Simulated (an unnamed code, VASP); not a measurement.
# Ti2NCl2 (Ti2NCl2 MXene bilayer, AA) in two plane-wave programs, part 2 of 2

Aim: how closely do two programs agree when they are given the same cell, functional and k mesh? Of the first pair: The structure shown is the start of the unnamed-code relaxation below; VASP solves that cell, so the two are compared at the walk's first step.

VASP 6.6.1 and the unnamed code.

So far: Set-up; the unnamed code: relaxation, PBE with D3(BJ).

## (3) VASP: single point, PBE with D3(BJ), start cell, pair 1

Level of this step: PBE with D3(BJ), no spin polarisation; plane waves and PAW (Cl, Ti_sv, N) (VASP).

The same cell, functional, mesh and smearing now go to VASP, with its own data sets.

Lines of VASP's logs that name or quote its potential files are left out.

Contents of INCAR:

```
SYSTEM = Ti2NCl2
PREC = Accurate
ENCUT = 520
EDIFF = 1E-06
NELM = 120
ISMEAR = -1
SIGMA = 0.05
LREAL = .FALSE.
ALGO = Normal
GGA = PE
IVDW = 12
NBANDS = 53
LASPH = .TRUE.
LORBIT = 11
LWAVE = .FALSE.
LCHARG = .FALSE.
ISIF = 2
LDIPOL = .TRUE.
IDIPOL = 3
DIPOL = 0.5 0.5 0.307
LVHAR = .TRUE.
GGA_COMPAT = .FALSE.
NELMDL = -8
KPAR = 2
```

Contents of POSCAR:

```
Ti2NCl2
1.0
    3.0287400000      0.0000000000      0.0000000000
   -1.5143700000      2.6229660000      0.0000000000
    0.0000000000      0.0000000000     53.4026650000
Cl Ti N
4 4 2
Direct
    0.3333333333      0.6666666667      0.1685309151
    0.6666666667      0.3333333333      0.2780884812
    0.3333333333      0.6666666667      0.3361380186
    0.6666666667      0.3333333333      0.4456955847
    0.6666666667      0.3333333333      0.2009314142
    0.3333333333      0.6666666667      0.2456879821
    0.6666666667      0.3333333333      0.3685385177
    0.3333333333      0.6666666667      0.4132950856
    0.0000000000      0.0000000000      0.2233096981
    0.0000000000      0.0000000000      0.3909168016
```

Contents of KPOINTS:

```
Automatic mesh
0
Gamma
12 12 1
0 0 0
```

PAW data sets: Cl, Ti_sv and N (PBE family, release 64).

Run with:

```bash
mpirun -np 2 vasp_std
```

Numbers of over 12 decimals in the logs are rounded to 6 here.

The program printed:

```text
[banner, memory and clock lines left out]
running    2 mpi-ranks, on    1 nodes
 distrk:  each k-point on    1 cores,    2 groups
 distr:  one band on    1 cores,    1 groups

 POSCAR found type information on POSCAR ClTiN
 POSCAR found :  3 types and      10 ions
 LDA part: xc-table for (Slater+PW92), standard interpolation
|                                                                             |
|           W    W    AA    RRRRR   N    N  II  N    N   GGGG   !!!           |
|           W    W   A  A   R    R  NN   N  II  NN   N  G    G  !!!           |
|           W    W  A    A  R    R  N N  N  II  N N  N  G       !!!           |
|           W WW W  AAAAAA  RRRRR   N  N N  II  N  N N  G  GGG   !            |
|           WW  WW  A    A  R   R   N   NN  II  N   NN  G    G                |
|           W    W  A    A  R    R  N    N  II  N    N   GGGG   !!!           |
|                                                                             |
|     One of the lattice vectors is very long (>50 A), but AMIN is rather     |
|     large. This can spoil convergence since charge sloshing might occur     |
|     along the long lattice vector. If problems with convergence are         |
|     observed, try to decrease AMIN to a smaller value (e.g. 0.01).          |
|     Note: This warning only applies if the self-consistency cycle is        |
|     used.                                                                   |
|                                                                             |

 POSCAR, INCAR and KPOINTS ok, starting setup
 FFT: planning ... GRIDC
 FFT: planning ... GRID_SOFT
 FFT: planning ... GRID
 WAVECAR not read
 entering main loop
       N       E                     dE             d eps       ncg     rms          rms(c)
DAV:   1     0.107754407370E+04    0.10775E+04   -0.42314E+04  2374   0.148E+03
DAV:   2     0.923995571623E+02   -0.98514E+03   -0.95936E+03  2367   0.435E+02
DAV:   3    -0.676860089630E+02   -0.16009E+03   -0.15804E+03  3027   0.167E+02
DAV:   4    -0.831348871462E+02   -0.15449E+02   -0.15365E+02  3127   0.473E+01
DAV:   5    -0.845580361032E+02   -0.14231E+01   -0.14220E+01  3132   0.127E+01
DAV:   6    -0.846096277912E+02   -0.51592E-01   -0.51582E-01  3140   0.273E+00
DAV:   7    -0.846117209247E+02   -0.20931E-02   -0.20929E-02  3052   0.454E-01
DAV:   8    -0.846117697875E+02   -0.48863E-04   -0.48855E-04  3180   0.814E-02    0.317E+01
DAV:   9    -0.711059146939E+02    0.13506E+02   -0.98122E+01  2868   0.538E+01    0.120E+01
DAV:  10    -0.707058481228E+02    0.40007E+00   -0.12990E+01  2861   0.193E+01    0.726E+00
DAV:  11    -0.729478946612E+02   -0.22420E+01   -0.23378E+01  3067   0.248E+01    0.109E+01
DAV:  12    -0.705584910705E+02    0.23894E+01   -0.16702E+01  3039   0.148E+01    0.267E+00
DAV:  13    -0.705681657021E+02   -0.96746E-02   -0.18422E+00  2908   0.551E+00    0.146E+00
DAV:  14    -0.705836768875E+02   -0.15511E-01   -0.73118E-01  3116   0.470E+00    0.148E+00
[...]
DAV:  24    -0.705560533233E+02   -0.53852E-04   -0.27828E-06  1679   0.101E-02    0.339E-03
DAV:  25    -0.705561165235E+02   -0.63200E-04   -0.23308E-06  1700   0.625E-03    0.261E-03
DAV:  26    -0.705561351148E+02   -0.18591E-04   -0.52812E-07  1447   0.363E-03    0.259E-03
DAV:  27    -0.705561515580E+02   -0.16443E-04   -0.86616E-07  1476   0.581E-03    0.127E-03
DAV:  28    -0.705561583413E+02   -0.67833E-05   -0.18332E-07  1348   0.243E-03    0.738E-04
DAV:  29    -0.705561630101E+02   -0.46688E-05   -0.15037E-07  1372   0.224E-03    0.861E-04
DAV:  30    -0.705561645205E+02   -0.15104E-05   -0.57685E-08  1316   0.136E-03    0.644E-04
DAV:  31    -0.705561650747E+02   -0.55418E-06   -0.17581E-08  1316   0.878E-04
   1 F= -.74193401E+02 E0= -.74179802E+02  d E =-.271986E-01
```

From OUTCAR (step 3):

```text
ion  position               nearest neighbor table
   1  0.333  0.667  0.169-   5 2.46   5 2.46   5 2.46
   2  0.667  0.333  0.278-   6 2.46   6 2.46   6 2.46
   3  0.333  0.667  0.336-   7 2.46   7 2.46   7 2.46
   4  0.667  0.333  0.446-   8 2.46   8 2.46   8 2.46
   5  0.667  0.333  0.201-   9 2.12   9 2.12   9 2.12   1 2.46   1 2.46   1 2.46
   6  0.333  0.667  0.246-   9 2.12   9 2.12   9 2.12   2 2.46   2 2.46   2 2.46
   7  0.667  0.333  0.369-  10 2.12  10 2.12  10 2.12   3 2.46   3 2.46   3 2.46
   8  0.333  0.667  0.413-  10 2.12  10 2.12  10 2.12   4 2.46   4 2.46   4 2.46
   9  0.000  0.000  0.223-   5 2.12   5 2.12   6 2.12   6 2.12   5 2.12   6 2.12
  10  0.000  0.000  0.391-   7 2.12   7 2.12   8 2.12   8 2.12   7 2.12   8 2.12

  LATTYP: Found a hexagonal cell.
 ALAT       =     3.0287400000
 C/A-ratio  =    17.6319740222

 Subroutine GETGRP returns: Found 12 space group operations
 (whereof  6 operations were pure point group operations)

The static configuration has the point symmetry C_3v.
 The point group associated with its full space group is D_3d.

 Found     19 irreducible k-points:

   k-points           NKPTS =     19   k-points in BZ     NKDIM =     19   number of bands    NBANDS=     53

   dimension x,y,z NGX =    24 NGY =   24 NGZ =  400
   dimension x,y,z NGXF=    48 NGYF=   48 NGZF=  800

   ENCUT  =  520.0 eV  38.22 Ry    6.18 a.u.   5.63  5.63 99.29*2*pi/ulx,y,z

   NELECT =      86.0000    total number of electrons

 k-points in reciprocal lattice and weights: Automatic mesh
   0.00000000  0.00000000  0.00000000       0.007
   0.08333333 -0.00000000  0.00000000       0.042
   0.16666667 -0.00000000  0.00000000       0.042
   0.25000000  0.00000000  0.00000000       0.042
   0.33333333  0.00000000  0.00000000       0.042
   0.41666667  0.00000000  0.00000000       0.042
   0.50000000  0.00000000  0.00000000       0.021
   0.08333333  0.08333333  0.00000000       0.042
   0.16666667  0.08333333  0.00000000       0.083
[...]
0.33333333  0.25000000  0.00000000       0.083
   0.33333333  0.33333333  0.00000000       0.014

 dipolmoment           0.000000      0.000000      0.000005 electrons x Angstroem

 average (electrostatic) potential at core
       1 -97.1478       2 -97.1566       3 -97.1566       4 -97.1477       5 -81.4868
       6 -81.4841       7 -81.4841       8 -81.4868       9 -69.7511      10 -69.7511

 E-fermi :   0.3625

 k-point     1 :       0.0000    0.0000    0.0000
  band No.  band energies     occupation
    ...
     42      -0.5293      2.00000
     43       0.0007      1.99856
     44       0.0007      1.99856
     45       0.0037      1.99847
     46       0.0037      1.99847
     47       1.3086      0.00000
     48       1.3086      0.00000
     49       1.3092      0.00000
     50       1.3209      0.00000
     51       1.3730      0.00000
    ...

 k-point     2 :       0.0833   -0.0000    0.0000
  band No.  band energies     occupation
    ...
     42      -0.4703      2.00000
     43      -0.1173      1.99986
     44      -0.0968      1.99979
     45       0.1332      1.97980
     46       0.1374      1.97808
     47       1.1392      0.00000
     48       1.1901      0.00000
     49       1.2632      0.00000
     50       1.2659      0.00000
     51       1.3681      0.00000
    ...

 k-point     3 :       0.1667   -0.0000    0.0000
  band No.  band energies     occupation
    ...
     40      -2.8207      2.00000
     41      -0.8307      2.00000
     42      -0.7922      2.00000
     43      -0.0430      1.99940
     44       0.0615      1.99515
     45       0.4637      0.23345
     46       0.4690      0.21217
     47       1.0044      0.00001
     48       1.0965      0.00000
     49       1.2081      0.00000
    ...

 Edisp (eV)   -3.63724

  Total       8.33744     8.33744    -8.89381     0.00000     0.00000     0.00000
  in kB      31.48661    31.48661   -33.58775     0.00000     0.00000     0.00000
  external pressure =        9.80 kB  Pullay stress =        0.00 kB

  energy-cutoff  :      520.00
  volume of cell :      424.25
      direct lattice vectors                 reciprocal lattice vectors
     3.028740000  0.000000000  0.000000000     0.330170302  0.190623897  0.000000000
    -1.514370000  2.622966000  0.000000000     0.000000000  0.381247794  0.000000000
     0.000000000  0.000000000 53.402665000     0.000000000  0.000000000  0.018725657

 POSITION                                       TOTAL-FORCE (eV/Angst)
 -----------------------------------------------------------------------------------
     -0.00000      1.74864      9.00000         0.000000     -0.000000      0.042014
      1.51437      0.87432     14.85067         0.000000      0.000000     -0.086733
     -0.00000      1.74864     17.95067         0.000000     -0.000000      0.086733
      1.51437      0.87432     23.80133        -0.000000      0.000000     -0.042014
      1.51437      0.87432     10.73027         0.000000     -0.000000      1.688529
     -0.00000      1.74864     13.12039         0.000000     -0.000000     -1.643911
      1.51437      0.87432     19.68094        -0.000000     -0.000000      1.643911
     -0.00000      1.74864     22.07106        -0.000000     -0.000000     -1.688529
      0.00000      0.00000     11.92533        -0.000000     -0.000000      0.008748
      0.00000      0.00000     20.87600        -0.000000     -0.000000     -0.008748
 -----------------------------------------------------------------------------------
    total drift:                               -0.000000      0.000000      0.000699

  FREE ENERGIE OF THE ION-ELECTRON SYSTEM (eV)
  ---------------------------------------------------
  free  energy   TOTEN  =       -74.1934009865 eV

  energy  without entropy=      -74.1662023889  energy(sigma->0) =      -74.17980169

 vacuum level on the upper side and lower side of the slab         4.246         4.246

 total charge
# of ion       s       p       d       tot
------------------------------------------
    1        1.610   3.563   0.000   5.173
    2        1.611   3.563   0.000   5.174
    3        1.611   3.563   0.000   5.174
    4        1.610   3.563   0.000   5.173
    5        2.165   6.171   2.014  10.350
    6        2.165   6.171   2.015  10.350
    7        2.165   6.171   2.015  10.350
    8        2.165   6.171   2.014  10.350
    9        1.246   2.474   0.000   3.720
   10        1.246   2.474   0.000   3.720
--------------------------------------------------
tot         17.591  43.885   8.058  69.534

[... 3 further parts left out ...]
```

This run has no spin polarisation, so a moment on Ti, if there is one, isn't seen.

## (4) Differences

Known differences besides the potentials themselves: the unnamed code cuts the interaction across the vacuum, VASP repeats the sheet with a dipole correction (LDIPOL); the unnamed code takes its cutoff from its data sets, VASP runs at 520 eV. Total energies have different zeros and are not compared.

Forces (eV/Å; atoms numbered as in POSCAR):

```csv
atom,"unnamed code x, y, z","VASP x, y, z"
Cl1,"0.000, 0.000, 0.050","0.000, 0.000, 0.042"
Cl2,"0.000, 0.000, -0.095","0.000, 0.000, -0.087"
Cl3,"0.000, 0.000, 0.095","0.000, 0.000, 0.087"
Cl4,"0.000, 0.000, -0.050","0.000, 0.000, -0.042"
Ti5,"0.000, 0.000, 1.711","0.000, 0.000, 1.689"
Ti6,"0.000, 0.000, -1.666","0.000, 0.000, -1.644"
Ti7,"0.000, 0.000, 1.666","0.000, 0.000, 1.644"
Ti8,"0.000, 0.000, -1.711","0.000, 0.000, -1.689"
N9,"0.000, 0.000, 0.009","0.000, 0.000, 0.009"
N10,"0.000, 0.000, -0.009","0.000, 0.000, -0.009"
```

The forces differ by 8.7 meV/Å r.m.s., which is 1.4 % of the r.m.s. force of 0.609 eV/Å (both taken over all components). Where the cell holds vacuum, a pressure given here is an average over it and none of the material.

## (5) the unnamed code: relaxation, PBE with D3(BJ)

This run makes the geometry at which the two programs are then compared.

The structure compared here is the end of the unnamed-code relaxation.

This is the run of step 2 again, met here at its other cell.

## (6) VASP: single point, PBE with D3(BJ), relaxed cell, pair 2

The same cell, functional, mesh and smearing now go to VASP, with its own data sets.

INCAR is that of step 3.

Contents of POSCAR:

```
Ti2NCl2
1.0
    3.1992349281      0.0000000000      0.0000000000
   -1.5996174641      2.7706187204      0.0000000000
    0.0000000000      0.0000000000     53.4026649367
Cl Ti N
4 4 2
Direct
    0.3333333333      0.6666666667      0.1777668694
    0.6666666667      0.3333333333      0.2785973962
    0.3333333333      0.6666666667      0.3356291130
    0.6666666667      0.3333333333      0.4364596398
    0.6666666667      0.3333333333      0.2092160214
    0.3333333333      0.6666666667      0.2472828120
    0.6666666667      0.3333333333      0.3669436972
    0.3333333333      0.6666666667      0.4050104878
    0.0000000000      0.0000000000      0.2282324795
    0.0000000000      0.0000000000      0.3859940297
```

KPOINTS is that of step 3.

Run with:

```bash
mpirun -np 2 vasp_std
```

The program printed:

```text
[banner, memory and clock lines left out]
running    2 mpi-ranks, on    1 nodes
[...]
LDA part: xc-table for (Slater+PW92), standard interpolation
 [... a notice as in an earlier step ...]

 POSCAR, INCAR and KPOINTS ok, starting setup
[...]
entering main loop
       N       E                     dE             d eps       ncg     rms          rms(c)
DAV:   1     0.105216103308E+04    0.10522E+04   -0.41873E+04  2366   0.145E+03
DAV:   2     0.882434002182E+02   -0.96392E+03   -0.93882E+03  2396   0.422E+02
DAV:   3    -0.696594640158E+02   -0.15790E+03   -0.15577E+03  3000   0.164E+02
DAV:   4    -0.844349995917E+02   -0.14776E+02   -0.14724E+02  3236   0.459E+01
[...]
DAV:  29    -0.718254813754E+02   -0.22235E-05   -0.52705E-08  1340   0.117E-03    0.180E-04
DAV:  30    -0.718254825292E+02   -0.11538E-05   -0.37013E-08  1340   0.692E-04    0.177E-04
DAV:  31    -0.718254828497E+02   -0.32048E-06   -0.66226E-09  1292   0.560E-04
   1 F= -.75274486E+02 E0= -.75257669E+02  d E =-.336346E-01
```

From OUTCAR (step 6):

```text
 Edisp (eV)   -3.44900

  Total       0.06984     0.06984     0.07028    -0.00000     0.00000     0.00000
  in kB       0.23638     0.23638     0.23788    -0.00000     0.00000     0.00000
  external pressure =        0.24 kB  Pullay stress =        0.00 kB

 POSITION                                       TOTAL-FORCE (eV/Angst)
 -----------------------------------------------------------------------------------
     -0.00000      1.84708      9.49322         0.000000      0.000000     -0.003500
      1.59962      0.92354     14.87784        -0.000000     -0.000000      0.004010
     -0.00000      1.84708     17.92349         0.000000      0.000000     -0.004010
      1.59962      0.92354     23.30811         0.000000     -0.000000      0.003500
      1.59962      0.92354     11.17269        -0.000000      0.000000     -0.031424
     -0.00000      1.84708     13.20556         0.000000      0.000000      0.030671
      1.59962      0.92354     19.59577        -0.000000     -0.000000     -0.030671
     -0.00000      1.84708     21.62864         0.000000     -0.000000      0.031424
      0.00000      0.00000     12.18822        -0.000000     -0.000000      0.000322
      0.00000      0.00000     20.61311        -0.000000     -0.000000     -0.000322
 -----------------------------------------------------------------------------------
    total drift:                               -0.000000      0.000000     -0.000135

  FREE ENERGIE OF THE ION-ELECTRON SYSTEM (eV)
  ---------------------------------------------------
  free  energy   TOTEN  =       -75.2744861479 eV

  energy  without entropy=      -75.2408515764  energy(sigma->0) =      -75.25766886

[... 1 part as in an earlier step ...]

[... 2 further parts left out ...]
[key lines of the parts left out:]
E-fermi :  -0.4055
```

## (7) Differences

The largest component of a force difference here is 31 meV/Å. Where the cell holds vacuum, a pressure given here is an average over it and none of the material.

## (8) Summary of results

```yaml
r_m_s_force_difference_single_point_pbe_with_d3_bj_start_cell_pair_1: 1.4 % of the r.m.s. force
r_m_s_force_difference_single_point_pbe_with_d3_bj_relaxed_cell_pair_2: 11 meV/Å
```

What this shows: The r.m.s. force difference is 11 meV/Å (single point, PBE with D3(BJ), relaxed cell, pair 2), at about the 12 meV/Å picked in this series as the mark of a large difference. How closely two codes agree says nothing of how well the functional describes the real material.

[Lines on the potential files, build, host, timing and source positions are cut from VASP's logs without a mark.]

[Logs are printed without paths, hosts, clocks, repeated set-up lines and the standing remarks that a program may print on its own settings, such as how far it seeks lower states.]

[Hosts, paths, dates, database ids (printed as entryN), source tags and the programs' standing remarks are cut or masked in the printed files.]

[VASP runs that did not converge can be left out without a line of their own.]
